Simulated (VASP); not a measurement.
```yaml
crystal:
  lattice:
    - [0.00000, 3.09142, 3.09142]
    - [3.04504, 0.00000, 3.09142]
    - [3.04504, 3.09142, 0.00000]
  atoms:
    - { symbol: Al, position: [0.00000, 0.00000, 0.00000] }
    - { symbol: Sb, position: [0.25000, 0.25000, 0.25000] }
```

Computed with r2SCAN meta-GGA, VASP's PBE PAW potentials (set 64) (plane waves; VASP). Numerical set-up: 480 eV cut-off, 8×8×8 Γ-centred mesh, Gaussian smearing of 0.050 eV, potentials Al Sb.

Task: Give the stress tensor in GPa (positive for a compressed cell).

Result: 
```
1.34  0.00  0.00
0.00  0.67  0.00
0.00  0.00  0.67
```
The pressure is its mean diagonal, 0.89 GPa.

The compound is AlSb in the zinc blende structure. This cell was strained or had an atom moved on purpose.
